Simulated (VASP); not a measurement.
# LaZn (Pm-3m) in VASP: notebook

LaZn is run at these levels: PBEsol; tasks: single point, elastic constants.

Program: VASP 6.6.1. These are calculated values, not measurements. Logs are shortened: lines on timing, memory, paths and dates and some standing lists are left out, and cuts for length are marked.

## 1. The cell of the first run

The structure is cubic, space group Pm-3m (No. 221). Conventional cell: a = 3.693 Å, b = 3.693 Å, c = 3.693 Å, α = 90.00°, β = 90.00°, γ = 90.00°. La (site symmetry m-3m) has 8 Zn at 3.20 Å and 6 La at 3.69 Å within 4.2 Å. Zn (site symmetry m-3m) has 8 La at 3.20 Å and 6 Zn at 3.69 Å within 4.2 Å.

## 2. Single point, PBEsol

Input file POSCAR:

```
LaZn
1.0
    3.6934952855      0.0000000000      0.0000000000
    0.0000000000      3.6934952855      0.0000000000
    0.0000000000      0.0000000000      3.6934952855
La Zn
1 1
Direct
    0.0000000000      0.0000000000      0.0000000000
    0.5000000000      0.5000000000      0.5000000000
```

Input file INCAR.step1:

```
  PREC = Accurate
  ENCUT = 520
  EDIFF = 1E-7
  ISMEAR = 0
  SIGMA = 0.05
  LREAL = False
  LASPH = True
  NELM = 100
  ALGO = Normal
  ISIF = 2
  LWAVE = False
  LCHARG = True
  LMAXMIX = 6
  GGA = PS
  NBANDS = 18
```

Input file KPOINTS.step1:

```
Automatic mesh
0
Gamma
  8 8 8
```

Input file INCAR.step2:

```
  PREC = Accurate
  ENCUT = 520
  EDIFF = 1E-7
  ISMEAR = -5
  SIGMA = 0.05
  LREAL = False
  LASPH = True
  NELM = 100
  ALGO = Normal
  ISIF = 2
  LWAVE = False
  LCHARG = False
  LMAXMIX = 6
  GGA = PS
  LORBIT = 10
  NEDOS = 1001
  ICHARG = 11
```

Input file KPOINTS.step2:

```
Automatic mesh
0
Gamma
  12 12 12
```

Potentials or basis: VASP PAW PBE potentials, release 64 (La, Zn).

The run is started by

```
$ cat potpaw_PBE.64/La/POTCAR potpaw_PBE.64/Zn/POTCAR > POTCAR
$ cp INCAR.step1 INCAR
$ cp KPOINTS.step1 KPOINTS
$ mpirun -np 1 vasp_std > vasp.out
$ cp INCAR.step2 INCAR
$ cp KPOINTS.step2 KPOINTS
$ mpirun -np 1 vasp_std > vasp.out
```

OUTCAR:

```text
PREC = Accurate
   ENCUT = 520
   EDIFF = 1E-7
   ISMEAR = -5
   LREAL = False
   LASPH = True
   NELM = 100
   ISIF = 2
   GGA = PS
   LORBIT = 10
   ICHARG = 11

 ion  position               nearest neighbor table
   1  0.000  0.000  0.000-   2 3.20   2 3.20   2 3.20   2 3.20   2 3.20   2 3.20   2 3.20   2 3.20

   2  0.500  0.500  0.500-   1 3.20   1 3.20   1 3.20   1 3.20   1 3.20   1 3.20   1 3.20   1 3.20

  LATTYP: Found a simple cubic cell.
 ALAT       =     3.6934952855

  Lattice vectors:

 A1 = (   3.6934952855,   0.0000000000,   0.0000000000)
 A2 = (   0.0000000000,   3.6934952855,   0.0000000000)
 A3 = (   0.0000000000,   0.0000000000,   3.6934952855)

Analysis of symmetry for initial positions (statically):
=====================================================================
 Subroutine PRICEL returns:
 Original cell was already a primitive cell.

 Routine SETGRP: Setting up the symmetry group for a
 simple cubic supercell.

 Subroutine GETGRP returns: Found 48 space group operations
 (whereof 48 operations were pure point group operations)
 out of a pool of 48 trial point group operations.

The static configuration has the point symmetry O_h .

Analysis of symmetry for dynamics (positions and initial velocities):
=====================================================================
 Subroutine PRICEL returns:
 Original cell was already a primitive cell.

 Routine SETGRP: Setting up the symmetry group for a
 simple cubic supercell.

 Subroutine GETGRP returns: Found 48 space group operations
 (whereof 48 operations were pure point group operations)
 out of a pool of 48 trial point group operations.

The dynamic configuration has the point symmetry O_h .

 Subroutine INISYM returns: Found 48 space group operations
 (whereof 48 operations are pure point group operations),
 and found     1 'primitive' translations

----------------------------------------------------------------------------------------

                                     Primitive cell

  volume of cell :      50.3863

  direct lattice vectors                    reciprocal lattice vectors
     3.693495286  0.000000000  0.000000000     0.270746251  0.000000000  0.000000000
     0.000000000  3.693495286  0.000000000     0.000000000  0.270746251  0.000000000
     0.000000000  0.000000000  3.693495286     0.000000000  0.000000000  0.270746251

  length of vectors
     3.693495286  3.693495286  3.693495286     0.270746251  0.270746251  0.270746251

  position of ions in fractional coordinates (direct lattice)
     0.000000000  0.000000000  0.000000000
[... 100 lines left out ...]
     AMIX_MAG =   1.60;   BMIX_MAG =  1.00
  volume/ion in A,a.u.               =      25.19       170.01
  Fermi-wavevector in a.u.,A,eV,Ry     =   1.260511  2.382020 21.618126  1.588887
  Thomas-Fermi vector in A             =   2.394017
   LORBIT       =     10    0 simple, 1 ext, 2 COOP (PROOUT), +10 PAW based schemes
   GGA     = PS    functional components
   LHFCALC =     F    Hartree Fock is set to
   AEXX    =    0.0000 exact exchange contribution
   IVDW    =     0    specifies the selected vdW correction
   LEPSILON=     F    determine dielectric tensor
   LRPA    =     F    only Hartree local field effects (RPA)
 non-spin polarized calculation
 Fermi weights with tetrahedron method with Bloechl corrections
  energy-cutoff  :      520.00
  volume of cell :       50.39
 maximum number of plane-waves:      1376
 NGX is ok and might be reduce to    28

 number of electron      23.0000019 magnetization

 Free energy of the ion-electron system (eV)
  ---------------------------------------------------
  ext. energy  EPLUGINS =         0.00000000
  ---------------------------------------------------
  free energy    TOTEN  =        -7.49626893 eV

  energy without entropy =       -7.49626893  energy(sigma->0) =       -7.49626893

 E-fermi :   6.4884     XC(G=0): -10.4641

 val. band max:        6.7007253055   @ k =   0.5000   0.5000   0.0833
 cond. band min:       6.4472616604   @ k =   0.5000   0.5000   0.3333
 fundamental gap:     -0.2534636450
 Fermi energy:         6.4884104883

 k-point     1 :       0.0000    0.0000    0.0000
  band No.  band energies     occupation
      1     -26.1963      2.00000
      2      -9.5057      2.00000
      3      -9.5057      2.00000
      4      -9.5057      2.00000
      5      -0.5992      2.00000
      6      -0.5992      2.00000
      7      -0.4396      2.00000
      8      -0.4396      2.00000
      9      -0.4396      2.00000
     10       0.3332      2.00000
     11       6.0371      2.00000
     12       6.0371      2.00000
     13       8.3974      0.00000
     14       8.3974      0.00000
[... 401 lines left out ...]
      2     -10.2807      2.00000
      3     -10.0947      2.00000
      4      -9.3508      2.00000
      5      -0.5404      2.00000
      6      -0.5261      2.00000
      7      -0.5006      2.00000
      8      -0.4797      2.00000
      9      -0.3522      2.00000
     10       2.4064      2.00000
     11       5.5998      2.00000
     12       7.0874      0.00000
     13       7.7342      0.00000
     14       8.2316      0.00000
     15       8.3991      0.00000

 [... further k-points ...]

------------------------ aborting loop because EDIFF is reached ----------------------------------------

  FORCE on cell =-STRESS in cart. coord.  units (eV):
  Direction    XX          YY          ZZ          XY          YZ          ZX
  --------------------------------------------------------------------------------------
  -------------------------------------------------------------------------------------
  Total       -0.0031971     -0.0031971     -0.0031971     -0.0000000      0.0000000      0.0000000
  in kB       -0.1016614     -0.1016614     -0.1016614     -0.0000000      0.0000000      0.0000000
  external PRESSURE =      -0.1016614 kB  Pullay stress =       0.0000000 kB

 VOLUME and BASIS-vectors are now :
 -----------------------------------------------------------------------------
  energy-cutoff  :      520.00
  volume of cell :       50.39
      direct lattice vectors                 reciprocal lattice vectors
     3.693495286  0.000000000  0.000000000     0.270746251  0.000000000  0.000000000
     0.000000000  3.693495286  0.000000000     0.000000000  0.270746251  0.000000000
     0.000000000  0.000000000  3.693495286     0.000000000  0.000000000  0.270746251

 POSITION                                       TOTAL-FORCE (eV/Angst)
 -----------------------------------------------------------------------------------
      0.00000      0.00000      0.00000         0.000000      0.000000      0.000000
      1.84675      1.84675      1.84675         0.000000      0.000000      0.000000
 -----------------------------------------------------------------------------------
    total drift:                                0.000000      0.000000      0.000000

  FREE ENERGIE OF THE ION-ELECTRON SYSTEM (eV)
  ---------------------------------------------------
  free  energy   TOTEN  =        -7.4962689299 eV

  energy  without entropy=       -7.4962689299  energy(sigma->0) =       -7.49626893

 total charge

# of ion       s       p       d       f       tot
--------------------------------------------------
    1        2.072   5.576   0.837   0.105   8.589
    2        0.713   0.369   9.695   0.000  10.777
--------------------------------------------------
tot          2.785   5.945  10.532   0.105  19.366
```

OUTCAR.step1:

```text
PREC = Accurate
   ENCUT = 520
   EDIFF = 1E-7
   ISMEAR = 0
   LREAL = False
[... 728 lines left out ...]
      0.00000      0.00000      0.00000         0.000000      0.000000      0.000000
      1.84675      1.84675      1.84675         0.000000      0.000000      0.000000
 -----------------------------------------------------------------------------------
    total drift:                                0.000000      0.000000      0.000000

  FREE ENERGIE OF THE ION-ELECTRON SYSTEM (eV)
  ---------------------------------------------------
  free  energy   TOTEN  =        -7.4768865670 eV

  energy  without entropy=       -7.4717175694  energy(sigma->0) =       -7.47430207
```

OSZICAR.step1:

```text
N       E                     dE             d eps       ncg     rms          rms(c)
DAV:   1     0.163660567704E+03    0.16366E+03   -0.89256E+03  1308   0.190E+03
DAV:   2     0.106136507914E+02   -0.15305E+03   -0.14787E+03  1716   0.274E+02
DAV:   3    -0.687084200061E+01   -0.17484E+02   -0.16816E+02  1730   0.114E+02
DAV:   4    -0.780846249588E+01   -0.93762E+00   -0.89104E+00  2328   0.209E+01
DAV:   5    -0.784113632010E+01   -0.32674E-01   -0.32553E-01  1796   0.345E+00    0.382E+00
DAV:   6    -0.750758532946E+01    0.33355E+00   -0.30149E+00  1852   0.233E+01    0.241E+00
DAV:   7    -0.748548665622E+01    0.22099E-01   -0.28879E-01  1654   0.637E+00    0.110E+00
DAV:   8    -0.747721080463E+01    0.82759E-02   -0.24256E-02  2114   0.146E+00    0.243E-01
DAV:   9    -0.747672060449E+01    0.49020E-03   -0.19680E-03  1988   0.448E-01    0.618E-02
DAV:  10    -0.747685419658E+01   -0.13359E-03   -0.69573E-04  2138   0.228E-01    0.318E-02
DAV:  11    -0.747686179671E+01   -0.76001E-05   -0.11509E-04  2152   0.109E-01    0.224E-02
DAV:  12    -0.747688173523E+01   -0.19939E-04   -0.41359E-04  1716   0.130E-01    0.158E-02
DAV:  13    -0.747688632098E+01   -0.45857E-05   -0.51621E-05  2180   0.607E-02    0.327E-03
DAV:  14    -0.747688658370E+01   -0.26272E-06   -0.19609E-06  1938   0.726E-03    0.242E-03
DAV:  15    -0.747688656697E+01    0.16727E-07   -0.56761E-07  2026   0.851E-03
   1 F= -.74768866E+01 E0= -.74743021E+01  d E =-.516900E-02
```

Run time: 38 s. Hardware: 1 thread of Intel Xeon 6975P-C (Granite Rapids), shared host; peak memory 0.22 GiB.

Results:

```yaml
Valence_electrons_inside_the_program's_atomic_spheres: La 8.59; Zn 10.78
```

Levels at points of the mesh, in eV from the Fermi level:
```
           k point  band 10  band 11  band 12  band 13  band 14  band 15
(0.00, 0.00, 0.00)    -6.16    -0.45    -0.45     1.91     1.91     1.91
(0.50, 0.00, 0.00)    -3.25    -2.61     0.06     1.18     1.18     1.74
(0.50, 0.50, 0.00)    -4.33     0.37     0.57     0.57     1.87     2.06
(0.50, 0.50, 0.50)    -2.23    -2.23    -2.23    -1.58     2.11     2.11
```

Caveat: the PAW data sets were made with another functional, which shifts forces and pressure a little; spin-orbit coupling is left out, which moves the levels of the heavy elements.

## 3. Elastic constants, PBEsol

Input file INCAR:

```
SYSTEM = LaZn
PREC = Accurate
ENCUT = 600
EDIFF = 1E-8
ISMEAR = 0
SIGMA = 0.05
LREAL = .False.
LASPH = .True.
NELM = 60
ALGO = Fast
ISIF = 3
LWAVE = .False.
LCHARG = .False.
GGA = PS
NBANDS = 18
IBRION = 6
NFREE = 2
POTIM = 0.015
NSW = 1
```

Input file KPOINTS:

```
regular mesh
0
Gamma
  8 8 8
  0 0 0
```

POSCAR is that of step 2.

Potentials or basis: VASP PAW PBE potentials, release 64 (La, Zn).

The run is started by

```
$ cat potpaw_PBE.64/La/POTCAR potpaw_PBE.64/Zn/POTCAR > POTCAR
$ mpirun -np 1 vasp_std > vasp.out
```

Run time: 41 min. Hardware: 1 thread of Intel Xeon 6975P-C (Granite Rapids), shared host; peak memory 0.53 GiB.

Results (log left out):

```
Elastic constants C11, C12, C44 : 73, 40, 31 GPa
Voigt bulk modulus              : 51 GPa
Highest phonon frequency at Γ   : 120 cm⁻¹
```

Phonon frequencies in cm⁻¹ (negative: imaginary):
```tsv
q point	frequencies
(0.000, 0.000, 0.000)	-1 -1 -1 120 120 120
```

Elastic tensor in Voigt notation (GPa, in the Cartesian axes of the cell as first typed):
```
73 40 40  0  0  0
40 73 40  0  0  0
40 40 73  0  0  0
 0  0  0 31  0  0
 0  0  0  0 31  0
 0  0  0  0  0 31
```

Clamped-ion elastic tensor (GPa):
```
73 40 40  0  0  0
40 73 40  0  0  0
40 40 73  0  0  0
 0  0  0 31  0  0
 0  0  0  0 31  0
 0  0  0  0  0 31
```

Caveat: the PAW data sets were made with another functional, which shifts forces and pressure a little; spin-orbit coupling is left out, which moves the levels of the heavy elements.
